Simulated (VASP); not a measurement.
Here is the system:

```yaml
crystal:
  lattice:
    - [4.05158, 0.00000, 0.00000]
    - [0.00000, 6.01775, 0.00000]
    - [0.00000, 0.00000, 6.31726]
  atoms:
    - { symbol: Ca, position: [0.00000, 0.00000, 0.00000] }
    - { symbol: Ca, position: [0.50000, 0.50000, 0.50000] }
    - { symbol: Cl, position: [0.00000, 0.25694, 0.34663] }
    - { symbol: Cl, position: [0.50000, 0.75694, 0.15337] }
    - { symbol: Cl, position: [0.50000, 0.24306, 0.84663] }
    - { symbol: Cl, position: [0.00000, 0.74306, 0.65337] }
```

Level of theory: LDA (Ceperley-Alder, Perdew-Zunger), VASP's LDA PAW potentials (set 64) (plane waves; VASP). Run with 400 eV cut-off, 6×4×4 Γ-centred mesh, Gaussian smearing of 0.010 eV, potentials Ca_sv Cl.

Tensors are in the Cartesian frame of the cell as typed.

Task: Give the electronic dielectric tensor ε∞ (DFPT, local fields included).

Result: 
```
3.09  0.00  0.00
0.00  2.99  0.00
0.00  0.00  3.02
```

Task: Give the Born effective charges.

Result: 
```json
[
 {"atom": "Ca1", "Z*xx": "2.56", "Z*yy": "2.26", "Z*zz": "2.35", "mean": "2.39"},
 {"atom": "Ca2", "Z*xx": "2.56", "Z*yy": "2.26", "Z*zz": "2.35", "mean": "2.39"},
 {"atom": "Cl3", "Z*xx": "-1.28", "Z*yy": "-1.13", "Z*zz": "-1.18", "mean": "-1.19"},
 {"atom": "Cl4", "Z*xx": "-1.28", "Z*yy": "-1.13", "Z*zz": "-1.18", "mean": "-1.19"},
 {"atom": "Cl5", "Z*xx": "-1.28", "Z*yy": "-1.13", "Z*zz": "-1.18", "mean": "-1.19"},
 {"atom": "Cl6", "Z*xx": "-1.28", "Z*yy": "-1.13", "Z*zz": "-1.18", "mean": "-1.19"}
]
```

The compound is CaCl2 in the sg58 structure. It was relaxed first, which changed the volume by -9 %.
